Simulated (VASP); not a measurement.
# ZrC (Fm-3m) in VASP: further runs, part 2 of 2

VASP 6.6.1. The steps go on from the part before.

### 3 Single point, LDA

This run uses another cell than the first one, of 12.49 Å³/atom, 0.956 times its volume.

Input file INCAR:

```
ALGO = Fast ; EDIFF = 1E-6
ENCUT = 520 ; GGA = CA
ISIF = 2 ; ISMEAR = 0
LASPH = T ; LCHARG = F
LREAL = F ; LWAVE = F
NBANDS = 15 ; NELM = 100
PREC = Accurate ; SIGMA = 0.05
```

Input file KPOINTS:

```
k-points
0
Gamma
  6 6 6
```

Input file POSCAR:

```
ZrC
1.0
    0.0000000000      2.3200000000      2.3200000000
    2.3200000000      0.0000000000      2.3200000000
    2.3200000000      2.3200000000      0.0000000000
Zr C
1 1
Direct
    0.0000000000      0.0000000000      0.0000000000
    0.5000000000      0.5000000000      0.5000000000
```

Potentials or basis: VASP PAW LDA potentials, release 64 (Zr_sv, C).

Command:

```
$ cat potpaw_LDA.64/Zr_sv/POTCAR potpaw_LDA.64/C/POTCAR > POTCAR
$ mpirun -np 1 vasp_std > vasp.out
```

OUTCAR:

```text
EDIFF = 1E-6
   ENCUT = 520
   GGA = CA
   ISIF = 2
   ISMEAR = 0
   LASPH = T
   LREAL = F
   NELM = 100
   PREC = Accurate

 ion  position               nearest neighbor table
   1  0.000  0.000  0.000-   2 2.32   2 2.32   2 2.32   2 2.32   2 2.32   2 2.32
   2  0.500  0.500  0.500-   1 2.32   1 2.32   1 2.32   1 2.32   1 2.32   1 2.32

  LATTYP: Found a face centered cubic cell.
 ALAT       =     4.6400000000

  Lattice vectors:

[... 465 lines left out ...]

------------------------ aborting loop because EDIFF is reached ----------------------------------------

  FORCE on cell =-STRESS in cart. coord.  units (eV):
  Direction    XX          YY          ZZ          XY          YZ          ZX
  --------------------------------------------------------------------------------------
  -------------------------------------------------------------------------------------
  Total        0.1642510      0.1642510      0.1642510      0.0000000      0.0000000      0.0000000
  in kB       10.5371890     10.5371890     10.5371890      0.0000000      0.0000000      0.0000000
  external PRESSURE =      10.5371890 kB  Pullay stress =       0.0000000 kB

 VOLUME and BASIS-vectors are now :
 -----------------------------------------------------------------------------
  energy-cutoff  :      520.00
  volume of cell :       24.97
      direct lattice vectors                 reciprocal lattice vectors
     0.000000000  2.320000000  2.320000000    -0.215517241  0.215517241  0.215517241
     2.320000000  0.000000000  2.320000000     0.215517241 -0.215517241  0.215517241
     2.320000000  2.320000000  0.000000000     0.215517241  0.215517241 -0.215517241

 POSITION                                       TOTAL-FORCE (eV/Angst)
 -----------------------------------------------------------------------------------
      0.00000      0.00000      0.00000        -0.000000      0.000000      0.000000
      2.32000      2.32000      2.32000         0.000000      0.000000      0.000000
 -----------------------------------------------------------------------------------
    total drift:                                0.000000     -0.000000     -0.000000

  FREE ENERGIE OF THE ION-ELECTRON SYSTEM (eV)
  ---------------------------------------------------
  free  energy   TOTEN  =       -21.2669662322 eV

  energy  without entropy=      -21.2669638177  energy(sigma->0) =      -21.26696502
```

OSZICAR:

```text
N       E                     dE             d eps       ncg     rms          rms(c)
DAV:   1     0.988961353772E+02    0.98896E+02   -0.87694E+03   480   0.109E+03
DAV:   2    -0.202861297905E+02   -0.11918E+03   -0.11036E+03   620   0.287E+02
DAV:   3    -0.246422464965E+02   -0.43561E+01   -0.43218E+01   680   0.477E+01
DAV:   4    -0.246956892089E+02   -0.53443E-01   -0.53409E-01   614   0.545E+00
DAV:   5    -0.246970270436E+02   -0.13378E-02   -0.13378E-02   675   0.559E-01    0.221E+01
RMM:   6    -0.214655945666E+02    0.32314E+01   -0.46287E+00   504   0.121E+01    0.922E+00
RMM:   7    -0.212891783066E+02    0.17642E+00   -0.25119E-01   559   0.390E+00    0.653E+00
RMM:   8    -0.212662050952E+02    0.22973E-01   -0.13836E-01   595   0.251E+00    0.181E+00
RMM:   9    -0.212656138733E+02    0.59122E-03   -0.28568E-02   636   0.116E+00    0.426E-01
RMM:  10    -0.212666148386E+02   -0.10010E-02   -0.84564E-03   659   0.539E-01    0.110E-01
RMM:  11    -0.212668726652E+02   -0.25783E-03   -0.22006E-03   652   0.276E-01    0.813E-02
RMM:  12    -0.212669444991E+02   -0.71834E-04   -0.49929E-04   682   0.118E-01    0.645E-02
RMM:  13    -0.212669587102E+02   -0.14211E-04   -0.14212E-04   654   0.799E-02    0.310E-02
RMM:  14    -0.212669636706E+02   -0.49604E-05   -0.44021E-05   633   0.479E-02    0.360E-03
RMM:  15    -0.212669655810E+02   -0.19104E-05   -0.13191E-05   514   0.202E-02    0.295E-03
RMM:  16    -0.212669662322E+02   -0.65114E-06   -0.44055E-06   447   0.125E-02
   1 F= -.21266966E+02 E0= -.21266965E+02  d E =-.241450E-05
```

stdout:

```text
POSCAR found type information on POSCAR ZrC
 POSCAR found :  2 types and       2 ions
 scaLAPACK will be used
 LDA part: xc-table for (Slater(with rela. corr.)+CA(PZ))
 , standard interpolation
 POSCAR, INCAR and KPOINTS ok, starting setup
 FFT: planning ... GRIDC
 FFT: planning ... GRID_SOFT
 FFT: planning ... GRID
 WAVECAR not read
 entering main loop
```

Run time: 4.1 s. Hardware: 1 thread of AMD EPYC 9R45 (Zen 5), shared host; peak memory 0.1 GiB.

Results:

```yaml
Free_energy: -21.2670 eV
Pressure: 1.1 GPa
Band_gap_on_the_k_mesh: none (metal or under the smearing width)
```

Caveat: the k mesh is coarse (spacing up to 0.39 Å⁻¹), so the values aren't converged.

### 4 Single point, LDA

This run uses another cell than the first one, of 10.89 Å³/atom, 0.834 times its volume.

Input file INCAR:

```
ALGO = Fast
EDIFF = 1E-6
ENCUT = 520
GGA = CA
ISIF = 2
ISMEAR = -1
LASPH = T
LCHARG = F
LREAL = F
LWAVE = F
NBANDS = 15
NELM = 100
PREC = Accurate
SIGMA = 0.15
```

Input file KPOINTS:

```
k-points
0
Gamma
  16 16 16
```

Input file POSCAR:

```
ZrC
1.0
    0.0000000000      2.2165000000      2.2165000000
    2.2165000000      0.0000000000      2.2165000000
    2.2165000000      2.2165000000      0.0000000000
Zr C
1 1
Direct
    0.0000000000      0.0000000000      0.0000000000
    0.5000000000      0.5000000000      0.5000000000
```

Potentials or basis: VASP PAW LDA potentials, release 64 (Zr_sv, C).

Command:

```
$ cat potpaw_LDA.64/Zr_sv/POTCAR potpaw_LDA.64/C/POTCAR > POTCAR
$ mpirun -np 1 vasp_std > vasp.out
```

OUTCAR:

```text
EDIFF = 1E-6
   ENCUT = 520
   GGA = CA
   ISIF = 2
   ISMEAR = -1
   LASPH = T
   LREAL = F
   NELM = 100
   PREC = Accurate

 ion  position               nearest neighbor table
   1  0.000  0.000  0.000-   2 2.22   2 2.22   2 2.22   2 2.22   2 2.22   2 2.22
   2  0.500  0.500  0.500-   1 2.22   1 2.22   1 2.22   1 2.22   1 2.22   1 2.22

  LATTYP: Found a face centered cubic cell.
 ALAT       =     4.4330000000

  Lattice vectors:

 A1 = (   0.0000000000,   2.2165000000,   2.2165000000)
 A2 = (   2.2165000000,   0.0000000000,   2.2165000000)
 A3 = (   2.2165000000,   2.2165000000,   0.0000000000)

Analysis of symmetry for initial positions (statically):
=====================================================================
 Subroutine PRICEL returns:
 Original cell was already a primitive cell.

 Routine SETGRP: Setting up the symmetry group for a
 face centered cubic supercell.

 Subroutine GETGRP returns: Found 48 space group operations
 (whereof 48 operations were pure point group operations)
 out of a pool of 48 trial point group operations.

[... 174 lines left out ...]
      3     -13.2404      2.00000
      4     -13.2404      2.00000
      5      -0.0646      2.00000
      6      12.6067      0.00348
      7      12.6067      0.00348
      8      12.6067      0.00348
      9      12.6892      0.00201
     10      12.6892      0.00201
     11      12.6892      0.00201
     12      14.9380      0.00000
     13      14.9380      0.00000
     14      21.1792      0.00000
[... 401 lines left out ...]
      2     -13.4047      2.00000
      3     -13.2823      2.00000
      4     -13.2416      2.00000
      5       0.2560      2.00000
      6      11.1084      1.94864
      7      11.2898      1.83771
      8      11.4468      1.59801
      9      12.8632      0.00063
     10      13.6476      0.00000
     11      13.7055      0.00000
     12      15.7075      0.00000
     13      16.7028      0.00000
     14      21.6334      0.00000
     15      23.1942      0.00000

 [... further k-points ...]

------------------------ aborting loop because EDIFF is reached ----------------------------------------

  FORCE on cell =-STRESS in cart. coord.  units (eV):
  Direction    XX          YY          ZZ          XY          YZ          ZX
  --------------------------------------------------------------------------------------
  -------------------------------------------------------------------------------------
  Total        6.2253162      6.2253162      6.2253162      0.0000000      0.0000000      0.0000000
  in kB      457.9718624    457.9718624    457.9718624      0.0000000      0.0000000      0.0000000
  external PRESSURE =     457.9718624 kB  Pullay stress =       0.0000000 kB

 VOLUME and BASIS-vectors are now :
 -----------------------------------------------------------------------------
  energy-cutoff  :      520.00
  volume of cell :       21.78
      direct lattice vectors                 reciprocal lattice vectors
     0.000000000  2.216500000  2.216500000    -0.225580871  0.225580871  0.225580871
     2.216500000  0.000000000  2.216500000     0.225580871 -0.225580871  0.225580871
     2.216500000  2.216500000  0.000000000     0.225580871  0.225580871 -0.225580871

 POSITION                                       TOTAL-FORCE (eV/Angst)
 -----------------------------------------------------------------------------------
      0.00000      0.00000      0.00000        -0.000000     -0.000000     -0.000000
      2.21650      2.21650      2.21650         0.000000      0.000000      0.000000
 -----------------------------------------------------------------------------------
    total drift:                                0.000000     -0.000000     -0.000000

  FREE ENERGIE OF THE ION-ELECTRON SYSTEM (eV)
  ---------------------------------------------------
  free  energy   TOTEN  =       -20.8688094312 eV

  energy  without entropy=      -20.8468965017  energy(sigma->0) =      -20.85785297
```

Run time: 32 s. Hardware: 1 thread of AMD EPYC 9R45 (Zen 5), shared host; peak memory 0.13 GiB.

Results:

* Free energy: -20.8688 eV
* Pressure: 45.8 GPa
* Band gap on the k mesh: none (metal or under the smearing width)

Caveat: the pressure on the cell as given is tens of GPa.

### 5 Overview

```tsv
cell	k mesh	smearing	mesh quality	gap on the mesh (eV)	pressure (GPa)
Fm-3m, 13.06 Å³/atom	16 × 16 × 16	fermi-dirac 0.15 eV	not flagged	none	-9.3
Fm-3m, 12.49 Å³/atom	6 × 6 × 6	gaussian 0.05 eV	coarse	none	1.1
Fm-3m, 10.89 Å³/atom	16 × 16 × 16	fermi-dirac 0.15 eV	not flagged	none	45.8
```

Alike in all rows: task single point; level LDA; potentials or basis VASP PAW LDA potentials, release 64 (Zr_sv, C); no spin polarisation; cutoff (eV) 520.

Caveats: some runs use coarse meshes; the pressure on the cell as given is tens of GPa (some runs).

Absolute energies hang on the potentials; compare differences alone.
